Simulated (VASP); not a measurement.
**SbTeI (a cell with a defect): single point with PBE**

Crystal: SbTeI (a cell with a defect).

```
Sb I Te
1.0
     8.93658   -0.05020   -0.27742
    -0.02382    4.26639    0.02677
    -0.33209    0.06755   10.66259
Sb I Te
4 4 4
Cartesian
  1.0667 1.3875 1.5617
  3.5114 3.2858 6.9167
  7.4937 3.4570 9.2166
  4.1532 1.1912 8.6828
  5.2786 0.8507 3.8228
  8.5048 3.4599 3.4901
  0.0502 0.7595 7.3243
  4.2252 3.0815 2.0037
  7.2099 1.1718 0.5419
  5.8820 2.9631 5.5468
  2.5219 0.9656 4.9128
  1.3424 3.5412 10.4845
```

The cell was built by a generator and needn't be a form met in nature.

| Item | Value |
| --- | --- |
| Program | VASP 6.6.1 |
| Task | single point |
| Functional | PBE |
| Potentials or basis | VASP PAW PBE potentials, release 64 (Sb, I, Te) |
| Cutoff | 520 eV |
| k mesh | 2 × 4 × 2 |
| Occupations | gaussian, width 0.1 eV |
| Spin | no spin polarisation |
| Dipole correction | no |
| Further INCAR settings | ALGO = Fast; EDIFF = 1e-06; NBANDS = 48 |

```json
{"Pressure": "4.8 GPa", "Largest force": "2.344 eV/Å", "Band gap on the k mesh": "none (metal or under the smearing width)"}
```

Forces on the atoms (eV/Å):
```
Sb  -0.292 -0.336  1.445
Sb  -0.994  0.241 -0.112
Sb  -0.442  0.003 -0.001
Sb   0.770 -0.467  0.804
I    0.418  0.369 -0.352
I    0.271 -0.365 -0.293
I    0.102  0.526 -0.240
I   -0.376  0.028 -1.298
Te   0.105 -0.067 -0.512
Te   1.444 -0.270  1.827
Te  -1.106  0.124  0.013
Te   0.101  0.214 -1.280
```

Stress tensor (GPa, compression positive):
```
 3.47  0.10  1.18
 0.10  5.47 -1.67
 1.18 -1.67  5.42
```

Levels at points of the mesh, in eV from the Fermi level:
| k point | band 32 | band 33 | band 34 | band 35 | band 36 | band 37 | band 38 | band 39 | band 40 | band 41 |
| --- | --- | --- | --- | --- | --- | --- | --- | --- | --- | --- |
| (0.00, 0.00, 0.00) | -1.37 | -1.19 | -1.11 | -0.63 | -0.37 | 0.01 | 0.16 | 0.40 | 0.76 | 1.12 |
| (0.50, 0.00, 0.00) | -1.14 | -0.83 | -0.78 | -0.60 | -0.19 | 0.06 | 0.13 | 0.35 | 0.57 | 1.06 |
| (0.00, 0.50, 0.00) | -1.77 | -1.53 | -0.84 | -0.51 | -0.43 | 0.10 | 0.82 | 0.98 | 1.47 | 1.49 |
| (0.50, 0.50, 0.00) | -1.71 | -1.57 | -0.92 | -0.73 | -0.22 | 0.15 | 0.69 | 0.91 | 1.41 | 1.63 |
| (0.00, 0.00, 0.50) | -1.26 | -1.02 | -0.73 | -0.61 | -0.39 | -0.04 | 0.20 | 0.26 | 0.47 | 1.17 |
| (0.50, 0.00, 0.50) | -1.30 | -1.00 | -0.72 | -0.57 | -0.45 | -0.24 | 0.05 | 0.38 | 0.67 | 1.18 |
| (0.00, 0.50, 0.50) | -1.60 | -1.47 | -0.60 | -0.50 | -0.10 | 0.00 | 0.55 | 0.58 | 1.24 | 1.29 |
| (0.50, 0.50, 0.50) | -1.56 | -1.45 | -0.80 | -0.62 | -0.50 | 0.34 | 0.54 | 0.93 | 1.37 | 1.66 |

It took 2.8 min on 1 thread of Intel(R) Xeon(R) 6975P-C (Granite Rapids), with other jobs on the host, peak memory 0.5 GiB.

Caveat: the k mesh is coarse (spacing up to 0.37 Å⁻¹), so the values aren't converged. The run has no spin-orbit coupling, so splittings on I, Sb, Te are missing.
